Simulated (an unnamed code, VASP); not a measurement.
# Cross-check of Al9In3Ga16N28 (GaN/AlInN (0001) stack, 6 of 24 barrier cations In) between VASP and the unnamed code

Aim: how closely do two programs agree when they are given the same cell, functional and k mesh? Of the first pair: The structure shown is the start of the unnamed-code relaxation below; VASP solves that cell, so the two are compared at the walk's first step.

Calculated with the unnamed code; plane waves, with VASP 6.6.1 beside it; PBE.

## Step 1: The starting structure

The cell holds 112 atoms: 32 Ga, 56 N, 18 Al and 6 In. Its edges and angles: a = 6.440 Å, b = 6.440 Å, c = 35.960 Å, α = 90.0°, β = 90.0°, γ = 120.0°. It derives from GaN (wurtzite GaN). Wurtzite (0001) bilayers, 2 x 2 surface cells at the lattice constant of GaN (3.22 A): 8 of GaN and 6 of AlN with 6 of 24 Al given to In at random, periodic; (so at first; earlier steps may have moved the atoms), displaced by a Gaussian of 0.015 A. Lattice constants are starting values near those of PBE. The structure's axis is c.

## Step 2: unnamed code: relaxation, PBE

The unnamed code runs on its default PAW (the set named soft_2) files.

The two programs are compared at the cell with which this relaxation starts, whose forces are those of its first step.

input.yaml

```yaml
crystal:
  lattice:
    - [6.44, 0.0, 0.0]
    - [-3.22, 5.5772, 0.0]
    - [0.0, 0.0, 35.96]
  atoms:
    - { symbol: Ga, position: [0.16963, 0.33169, 0.01758] }
    - { symbol: "N", position: [0.16533, 0.33566, 0.0719] }
    - { symbol: Ga, position: [0.00304, 0.99795, 0.09079] }
    - { symbol: "N", position: [0.00139, 0.00393, 0.14486] }
    - { symbol: Ga, position: [0.1654, 0.3323, 0.16399] }
    - { symbol: "N", position: [0.16387, 0.33287, 0.21821] }
    - { symbol: Ga, position: [0.00088, 0.00157, 0.23591] }
    - { symbol: "N", position: [0.00388, 0.00242, 0.29164] }
    - { symbol: Ga, position: [0.16785, 0.33149, 0.30918] }
    - { symbol: "N", position: [0.16413, 0.33261, 0.36451] }
    - { symbol: Ga, position: [0.99786, 0.99893, 0.3818] }
    - { symbol: "N", position: [0.99713, 0.99819, 0.43715] }
    - { symbol: Ga, position: [0.16438, 0.33396, 0.45564] }
    - { symbol: "N", position: [0.16814, 0.33282, 0.50964] }
    - { symbol: Ga, position: [0.00054, 0.00455, 0.52783] }
    - { symbol: "N", position: [0.99877, 0.00051, 0.58375] }
    - { symbol: Al, position: [0.16778, 0.33499, 0.59912] }
    - { symbol: "N", position: [0.16431, 0.33026, 0.65225] }
    - { symbol: Al, position: [0.0003, 0.00158, 0.66887] }
    - { symbol: "N", position: [0.00255, 0.00077, 0.72228] }
    - { symbol: In, position: [0.16659, 0.3367, 0.73826] }
    - { symbol: "N", position: [0.16663, 0.33465, 0.7914] }
    - { symbol: In, position: [0.00468, 0.00409, 0.80848] }
    - { symbol: "N", position: [0.99481, 0.99612, 0.86075] }
    - { symbol: Al, position: [0.16822, 0.33569, 0.87722] }
    - { symbol: "N", position: [0.16154, 0.33251, 0.93082] }
    - { symbol: Al, position: [0.00156, 0.00205, 0.94651] }
    - { symbol: "N", position: [0.99978, 0.0005, 0.00017] }
    - { symbol: Ga, position: [0.16729, 0.83365, 0.01752] }
    - { symbol: "N", position: [0.16771, 0.83366, 0.07333] }
    - { symbol: Ga, position: [0.00304, 0.5005, 0.0905] }
    - { symbol: "N", position: [0.99908, 0.50114, 0.14575] }
    - { symbol: Ga, position: [0.16592, 0.83345, 0.16326] }
    - { symbol: "N", position: [0.16769, 0.83213, 0.21909] }
    - { symbol: Ga, position: [0.00174, 0.5016, 0.23592] }
    - { symbol: "N", position: [0.00139, 0.50199, 0.29104] }
    - { symbol: Ga, position: [0.16609, 0.83342, 0.30866] }
    - { symbol: "N", position: [0.16854, 0.83561, 0.36394] }
    - { symbol: Ga, position: [0.99905, 0.49647, 0.38208] }
    - { symbol: "N", position: [0.99774, 0.50302, 0.43732] }
    - { symbol: Ga, position: [0.16557, 0.83125, 0.45548] }
    - { symbol: "N", position: [0.16875, 0.82834, 0.51053] }
    - { symbol: Ga, position: [0.00425, 0.50091, 0.52731] }
    - { symbol: "N", position: [0.00177, 0.49951, 0.58262] }
    - { symbol: Al, position: [0.16454, 0.83481, 0.59933] }
    - { symbol: "N", position: [0.16591, 0.83473, 0.65191] }
    - { symbol: Al, position: [0.00193, 0.50013, 0.66844] }
    - { symbol: "N", position: [0.00093, 0.50234, 0.72223] }
    - { symbol: Al, position: [0.16809, 0.8337, 0.73807] }
    - { symbol: "N", position: [0.16842, 0.83396, 0.79172] }
    - { symbol: In, position: [0.996, 0.49345, 0.808] }
    - { symbol: "N", position: [0.00569, 0.50119, 0.86091] }
    - { symbol: Al, position: [0.16619, 0.83301, 0.87709] }
    - { symbol: "N", position: [0.16336, 0.83194, 0.93006] }
    - { symbol: Al, position: [0.00018, 0.4992, 0.94681] }
    - { symbol: "N", position: [0.00092, 0.50265, 9.0e-05] }
    - { symbol: Ga, position: [0.66922, 0.32823, 0.01753] }
    - { symbol: "N", position: [0.67217, 0.34013, 0.07276] }
    - { symbol: Ga, position: [0.4998, 0.99939, 0.09121] }
    - { symbol: "N", position: [0.50025, 0.00183, 0.14558] }
    - { symbol: Ga, position: [0.66412, 0.33418, 0.16372] }
    - { symbol: "N", position: [0.66953, 0.33304, 0.21832] }
    - { symbol: Ga, position: [0.50163, 0.00065, 0.23649] }
    - { symbol: "N", position: [0.50139, 0.00312, 0.29159] }
    - { symbol: Ga, position: [0.6726, 0.33632, 0.30951] }
    - { symbol: "N", position: [0.66369, 0.33495, 0.36447] }
    - { symbol: Ga, position: [0.50329, 0.00281, 0.38192] }
    - { symbol: "N", position: [0.50116, 0.99849, 0.43797] }
    - { symbol: Ga, position: [0.6612, 0.3286, 0.45426] }
    - { symbol: "N", position: [0.66309, 0.33032, 0.51083] }
    - { symbol: Ga, position: [0.49743, 0.99639, 0.52827] }
    - { symbol: "N", position: [0.49697, 0.99667, 0.58324] }
    - { symbol: Al, position: [0.66753, 0.33216, 0.59959] }
    - { symbol: "N", position: [0.66914, 0.33768, 0.6526] }
    - { symbol: Al, position: [0.50378, 0.00029, 0.66801] }
    - { symbol: "N", position: [0.50497, 0.99853, 0.72183] }
    - { symbol: Al, position: [0.66476, 0.33279, 0.73814] }
    - { symbol: "N", position: [0.66803, 0.33511, 0.79218] }
    - { symbol: Al, position: [0.49806, 0.99668, 0.80707] }
    - { symbol: "N", position: [0.4962, 0.9955, 0.8613] }
    - { symbol: In, position: [0.66509, 0.3325, 0.87708] }
    - { symbol: "N", position: [0.66226, 0.33102, 0.93076] }
    - { symbol: In, position: [0.50084, 0.99881, 0.94736] }
    - { symbol: "N", position: [0.49649, 0.99907, 0.9999] }
    - { symbol: Ga, position: [0.66277, 0.83854, 0.01795] }
    - { symbol: "N", position: [0.66699, 0.83885, 0.0731] }
    - { symbol: Ga, position: [0.50018, 0.49837, 0.0907] }
    - { symbol: "N", position: [0.49752, 0.50214, 0.14556] }
    - { symbol: Ga, position: [0.6686, 0.83657, 0.16363] }
    - { symbol: "N", position: [0.66765, 0.83408, 0.21827] }
    - { symbol: Ga, position: [0.50402, 0.50415, 0.23669] }
    - { symbol: "N", position: [0.50088, 0.49764, 0.29107] }
    - { symbol: Ga, position: [0.66497, 0.83665, 0.30913] }
    - { symbol: "N", position: [0.66888, 0.83123, 0.36411] }
    - { symbol: Ga, position: [0.50146, 0.50248, 0.38212] }
    - { symbol: "N", position: [0.50051, 0.50004, 0.43723] }
    - { symbol: Ga, position: [0.66418, 0.83355, 0.45487] }
    - { symbol: "N", position: [0.6672, 0.83466, 0.50973] }
    - { symbol: Ga, position: [0.4994, 0.4992, 0.52798] }
    - { symbol: "N", position: [0.50054, 0.49743, 0.58311] }
    - { symbol: Al, position: [0.6695, 0.82938, 0.59865] }
    - { symbol: "N", position: [0.66424, 0.83258, 0.65307] }
    - { symbol: Al, position: [0.4991, 0.49813, 0.66878] }
    - { symbol: "N", position: [0.50011, 0.50302, 0.72204] }
    - { symbol: In, position: [0.66901, 0.83155, 0.73931] }
    - { symbol: "N", position: [0.66947, 0.83509, 0.79141] }
    - { symbol: Al, position: [0.49714, 0.49767, 0.80751] }
    - { symbol: "N", position: [0.49852, 0.50076, 0.86061] }
    - { symbol: Al, position: [0.6694, 0.8359, 0.87679] }
    - { symbol: "N", position: [0.66912, 0.83269, 0.93096] }
    - { symbol: Al, position: [0.50253, 0.50302, 0.94619] }
    - { symbol: "N", position: [0.5017, 0.5039, 0.99974] }
kpoints:
  mp_grid: { grid: [3, 3, 1] }
hamiltonian:
  xc: pbe
scf:
  occupations: { method: fermi_dirac, width: 0.025 }
output:
  forces: true
relax:
  f_tol: 0.04
  max_steps: 150
  cell: { fix: [a, b, alpha, beta, gamma] }
```

Launch:

```sh
$ dft run input.yaml --threads 6 --pin off --max-ram 102400MiB --backend cuda --events-out ev --progress --plain --runs-dir out
```

Numbers of over 12 decimals in the logs are rounded to 6 here.

What it wrote:

```text
Engine: dft, x86_64-unknown-linux-gnu
Pseudopotentials: kind: paw
Pseudopotential: Ga, paw, valence charge 13, recommended cutoff 420 eV (normal), Ga.paw
Pseudopotential: N, paw, valence charge 5, recommended cutoff 420 eV (normal), N.paw
Pseudopotential: Al, paw, valence charge 3, recommended cutoff 420 eV (normal), Al.paw
Pseudopotential: In, paw, valence charge 13, recommended cutoff 420 eV (normal), In.paw
Functional definition: PBE
  parameter kappa = 0.804
  parameter beta = 0.066725
  exchange = pbe_x(kappa = kappa, mu = beta*pi^2/3)
  correlation = pbe_c(beta = beta)
device memory: the entry about to start is reckoned to put 26.6 GiB on a device that reports 78.6 GiB free
GPU FFT provider: cuFFT
GPU libraries: cuBLAS 13.8.2, cuFFT 12.4.0, cuSOLVER 12.3.4
Crystal: 112 atoms, lattice volume = 1291.581 Å³
Basis set: ecut = 420 eV, 25309 PW (Γ), exchange–correlation on 90×90×486 points (8 copies of the dense FFT grid, shifted against one another)
Bands: 526, of which v1, the nominal top of the filled ones, is band 414 counted from 1 (413 counted from 0)
Symmetry: 1 space group operations
Space group: P1 (ITA 1), of the structure as read, at distance tolerance 1.1e-4 Å
k-points: 5 of 9 (time reversal used)
Non-local potential: Ga, projectors of the file, l = 0: 2, l = 1: 2, l = 2: 3, l = 3: 1
Non-local potential: N, projectors of the file, l = 0: 2, l = 1: 2, l = 2: 1
Non-local potential: Al, projectors of the file, l = 0: 2, l = 1: 2, l = 2: 1
Non-local potential: In, projectors of the file, l = 0: 2, l = 1: 2, l = 2: 2, l = 3: 2
PAW form: soft (Blöchl's): semilocal exchange-correlation on the pseudo side does not see the compensation charge
PAW one-centre angular grid: Ga, 590 points (default); XC on 64 Gauss nodes
PAW one-centre angular grid: N, 110 points (default); XC on 64 Gauss nodes
PAW one-centre angular grid: Al, 110 points (default); XC on 64 Gauss nodes
PAW one-centre angular grid: In, 590 points (default); XC on 64 Gauss nodes
Initial density: superposition of atomic densities (neutral atoms: chi_scale 0, normalization atom), corrected by the library's trained network
Initial wavefunctions: pseudopotential atomic-orbital guess
GPU buffer pool allocated for 492075 grid points (all kernels)
GPU transforms: local potential and band sums: pruned to the plane-wave sphere, on 45×45×243
Functional: x = pbe(κ = 0.804, μ = 0.219515), c = pbe(β = 0.066725)
SCF iter   1: F=—  HF=-185885.693692 eV  |F-HF|=—  |Δ(HF+E_count)|=         —  Δρ=1.63e-3  dr2=7.39e-2  ethr=1.77e-3  ⟨swp⟩=6.0  Hψ=11085  notcnv=0  defer=114
preconditioner: auto → Resta (q_TF=auto, 2.533 Å⁻¹)  ε∞=4.5  [insulator: Δε(μ)=1.754 eV  Ē_g=15.812 eV  σ=0.025 eV  W_gap=1.00  n_scr=370 (ndim 8)  ℏωp=29.7 eV  f_vac=0.001  D(μ)=0.00/eV (n_scr^D=0)  ε∞_Penn≈4.5]
SCF iter   2: F=—  HF=-185885.691637 eV  |F-HF|=—  |Δ(HF+E_count)|=   2.06e-3  Δρ=8.66e-4  dr2=3.33e-2  ethr=8.93e-6  ⟨swp⟩=2.0  Hψ=3956  notcnv=0  defer=488
SCF iter   3: F=—  HF=-185885.689945 eV  |F-HF|=—  |Δ(HF+E_count)|=   1.69e-3  Δρ=2.41e-4  dr2=7.33e-3  ethr=4.02e-6  ⟨swp⟩=2.0  Hψ=2915  notcnv=0  defer=488
SCF iter   4: F=—  HF=-185885.688122 eV  |F-HF|=—  |Δ(HF+E_count)|=   1.82e-3  Δρ=1.85e-4  dr2=2.83e-3  ethr=8.85e-7  ⟨swp⟩=2.0  Hψ=4032  notcnv=0  defer=488
SCF iter   5: F=—  HF=-185885.687579 eV  |F-HF|=—  |Δ(HF+E_count)|=   5.43e-4  Δρ=8.37e-5  dr2=1.22e-3  ethr=3.42e-7  ⟨swp⟩=2.0  Hψ=4069  notcnv=0  defer=488
SCF iter   6: F=—  HF=-185885.687403 eV  |F-HF|=—  |Δ(HF+E_count)|=   1.77e-4  Δρ=4.37e-5  dr2=2.60e-4  ethr=1.47e-7  ⟨swp⟩=2.0  Hψ=2564  notcnv=0  defer=488
SCF iter   7: F=—  HF=-185885.687353 eV  |F-HF|=—  |Δ(HF+E_count)|=   4.96e-5  Δρ=2.40e-5  dr2=2.59e-5  ethr=3.14e-8  ⟨swp⟩=2.0  Hψ=2702  notcnv=0  defer=488
SCF iter   8: F=—  HF=-185885.688943 eV  |F-HF|=—  |Δ(HF+E_count)|=   1.59e-3  Δρ=1.14e-5  dr2=2.55e-6  ethr=3.12e-9  ⟨swp⟩=2.0  Hψ=4698  notcnv=0  defer=519
SCF iter   9: F=—  HF=-185885.688943 eV  |F-HF|=—  |Δ(HF+E_count)|=   1.22e-7  Δρ=5.19e-6  dr2=5.67e-7  ethr=3.08e-10  ⟨swp⟩=2.0  Hψ=4168  notcnv=0  defer=519
SCF iter  10: F=—  HF=-185885.688943 eV  |F-HF|=—  |Δ(HF+E_count)|=   1.86e-7  Δρ=2.46e-6  dr2=1.65e-7  ethr=6.85e-11  ⟨swp⟩=2.0  Hψ=4174  notcnv=0  defer=519
SCF iter  11: F=-185885.688943 eV  HF=-185885.688943 eV  |F-HF|=7.30e-8  |Δ(HF+E_count)|=   5.23e-8  Δρ=7.31e-7  dr2=7.75e-8  ethr=1.21e-11  ⟨swp⟩=4.0  Hψ=7512  notcnv=0
SCF 1 converged in 11 iterations: F = -185885.688943 eV  dr2 = 7.75e-8
  greatest PAW one-centre occupation: 0.995 electrons in one spin orbital (limit 2), on the Ga atom at site 28 (counted from 0), in its partial waves of l = 2
[...]
- { symbol: Ga, position: [0.000366175, 0.0010121, 0.238519] }
    - { symbol: N, position: [0.000269837, 0.00078099, 0.292391] }
    - { symbol: Ga, position: [0.166955, 0.334166, 0.309884] }
    - { symbol: N, position: [0.166794, 0.333852, 0.363755] }
    - { symbol: Ga, position: [1.000102, 1.000490, 0.381267] }
    - { symbol: N, position: [0.999911, 1.000149, 0.435118] }
    - { symbol: Ga, position: [0.166655, 0.333333, 0.452641] }
    - { symbol: N, position: [0.166537, 0.332900, 0.506491] }
    - { symbol: Ga, position: [-0.000203909, -4.1996672769241334e-5, 0.524255] }
    - { symbol: N, position: [0.999673, -0.000289998, 0.578385] }
    - { symbol: Al, position: [0.165519, 0.333369, 0.594006] }
    - { symbol: N, position: [0.164885, 0.333503, 0.646212] }
    - { symbol: Al, position: [4.883326635314253e-5, -0.00372358, 0.660838] }
    - { symbol: N, position: [0.010248, -0.017495, 0.711851] }
    - { symbol: In, position: [0.168168, 0.332165, 0.732247] }
    - { symbol: N, position: [0.193768, 0.344004, 0.789782] }
    - { symbol: In, position: [0.00707442, -0.00373129, 0.809929] }
    - { symbol: N, position: [1.001808, 1.000914, 0.868791] }
    - { symbol: Al, position: [0.172334, 0.337411, 0.882303] }
    - { symbol: N, position: [0.170052, 0.335531, 0.935556] }
    - { symbol: Al, position: [-0.00170289, -0.00271028, 0.950674] }
    - { symbol: N, position: [0.999332, 0.00075325, 0.00406465] }
    - { symbol: Ga, position: [0.162069, 0.833734, 0.024838] }
    - { symbol: N, position: [0.164533, 0.834333, 0.078551] }
    - { symbol: Ga, position: [0.00107688, 0.501379, 0.095876] }
    - { symbol: N, position: [1.001002, 0.501297, 0.149701] }
    - { symbol: Ga, position: [0.167877, 0.835046, 0.167096] }
    - { symbol: N, position: [0.167299, 0.834581, 0.220986] }
    - { symbol: Ga, position: [0.000368311, 0.501297, 0.238549] }
    - { symbol: N, position: [0.000252036, 0.500915, 0.292407] }
    - { symbol: Ga, position: [0.166968, 0.834180, 0.309921] }
    - { symbol: N, position: [0.166828, 0.833843, 0.363784] }
    - { symbol: Ga, position: [1.000127, 0.500458, 0.381294] }
    - { symbol: N, position: [0.999953, 0.500118, 0.435167] }
    - { symbol: Ga, position: [0.166489, 0.833523, 0.452646] }
    - { symbol: N, position: [0.166228, 0.833269, 0.506499] }
    - { symbol: Ga, position: [2.1823120444020017e-5, 0.499688, 0.523984] }
    - { symbol: N, position: [-2.7584835522814766e-5, 0.499339, 0.577854] }
    - { symbol: Al, position: [0.166727, 0.831918, 0.593432] }
    - { symbol: N, position: [0.167091, 0.831042, 0.645166] }
    - { symbol: Al, position: [-0.00421255, 0.500589, 0.661971] }
    - { symbol: N, position: [-0.016196, 0.510518, 0.714583] }
    - { symbol: Al, position: [0.169630, 0.834663, 0.731142] }
    - { symbol: N, position: [0.196079, 0.847492, 0.783162] }
    - { symbol: In, position: [1.000926, 0.504110, 0.807451] }
    - { symbol: N, position: [0.027354, 0.512674, 0.866087] }
    - { symbol: Al, position: [0.167126, 0.831449, 0.882106] }
    - { symbol: N, position: [0.144318, 0.820949, 0.933859] }
    - { symbol: Al, position: [0.00408405, 0.503585, 0.952787] }
[...]
- { symbol: Ga, position: [0.670949, 0.341688, 0.024418] }
[...]
- { symbol: Ga, position: [0.500904, 1.002446, 0.095118] }
[...]
- { symbol: Ga, position: [0.667126, 0.334489, 0.167066] }
[...]
- { symbol: Ga, position: [0.500488, 0.00123078, 0.238543] }
[...]
- { symbol: Ga, position: [0.666965, 0.334170, 0.309929] }
[...]
- { symbol: Ga, position: [0.500130, 0.000465207, 0.381307] }
[...]
- { symbol: Ga, position: [0.666526, 0.333541, 0.452662] }
[...]
- { symbol: Ga, position: [0.499720, 0.999564, 0.523980] }
[...]
- { symbol: Al, position: [0.666988, 0.332307, 0.593211] }
[...]
- { symbol: Al, position: [0.498915, 0.00192363, 0.661443] }
[...]
- { symbol: Al, position: [0.661624, 0.330358, 0.732612] }
[...]
- { symbol: Al, position: [0.495295, 0.996677, 0.806537] }
[...]
- { symbol: In, position: [0.662678, 0.330737, 0.881365] }
[...]
- { symbol: In, position: [0.499768, 0.994533, 0.954249] }
[...]
- { symbol: Ga, position: [0.671137, 0.833913, 0.025144] }
[...]
- { symbol: Ga, position: [0.499960, 0.501191, 0.095916] }
[...]
- { symbol: Ga, position: [0.666877, 0.835066, 0.167076] }
[...]
- { symbol: Ga, position: [0.500672, 0.501304, 0.238542] }
[...]
- { symbol: Ga, position: [0.666965, 0.834186, 0.309914] }
[...]
- { symbol: Ga, position: [0.500099, 0.500482, 0.381274] }
[...]
- { symbol: Ga, position: [0.666715, 0.833375, 0.452666] }
    - { symbol: N, position: [0.666653, 0.832983, 0.506540] }
    - { symbol: Ga, position: [0.499441, 0.499773, 0.524222] }
    - { symbol: N, position: [0.499132, 0.499460, 0.578327] }
    - { symbol: Al, position: [0.665677, 0.833275, 0.593761] }
    - { symbol: N, position: [0.665199, 0.833446, 0.645756] }
    - { symbol: Al, position: [0.502652, 0.497981, 0.660674] }
    - { symbol: N, position: [0.516513, 0.486911, 0.711526] }
    - { symbol: In, position: [0.664042, 0.831019, 0.734092] }
    - { symbol: N, position: [0.644351, 0.820484, 0.792831] }
    - { symbol: Al, position: [0.499445, 0.498292, 0.808086] }
    - { symbol: N, position: [0.485854, 0.509265, 0.860642] }
    - { symbol: Al, position: [0.661113, 0.827423, 0.879799] }
    - { symbol: N, position: [0.675997, 0.817561, 0.932334] }
    - { symbol: Al, position: [0.501134, 0.503624, 0.953079] }
    - { symbol: N, position: [0.500609, 0.504617, 1.005496] }
```

Elapsed: 29 s, on 1 × NVIDIA H100 80GB HBM3 with 6 threads of AMD EPYC 7R13 (Zen 3), shared host; peak memory 1.5 GiB.

Reading the cycles: dr2 is the Hartree energy of the density residual (eV), the measure of convergence; HF is the Harris–Foulkes estimate of the energy, which meets the free energy F at convergence.

[end of part 1 of 2]

[Lines on the potential files, build, host, timing and source positions are cut from VASP's logs without a mark.]

[Logs are printed without paths, hosts, clocks, repeated set-up lines and the standing remarks that a program may print on its own settings, such as how far it seeks lower states.]

[Hosts, paths, dates, database ids (printed as entryN), source tags and the programs' standing remarks are cut or masked in the printed files.]

[VASP runs that did not converge can be left out without a line of their own.]
